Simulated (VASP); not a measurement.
The cell holds one Cs (bcc) (110) slab, with vacuum along c, ions free to move until forces fall under 0.03 eV/Å, no reconstruction beyond this cell, dipole correction on.

Here is the system:

```
Cs
1.0
    5.32569     0.00000     0.00000
   -1.77523     5.02111     0.00000
    0.00000     0.00000    32.51553
Cs
4
Direct
  0.75000   0.25000   0.29940
  0.25000   0.75000   0.43313
  0.75000   0.25000   0.56687
  0.25000   0.75000   0.70060
```

The numbers are results of PBE GGA, VASP's PBE PAW potentials (set 64) (plane waves; VASP), not measurements. Run with 400 eV cut-off, 6×6×1 Γ-centred mesh, first-order Methfessel-Paxton smearing of 0.10 eV, potentials Cs_sv.

Slab and bulk use different k-meshes, so the surface energy is good to a few per cent at best. Unless said otherwise, spin-orbit coupling is left out, though it shifts the bands of the heavy elements here.

Task: Predict its surface energy, work function, band gap (on the k-mesh).

Result: 
- surface energy = 0.06 J/m²
- work function = 2.14 eV
- band gap (on the k-mesh) = none (metal, semimetal or under 0.01 eV)

The cell is a thin slab with vacuum, built from Cs (bcc): (110) face.
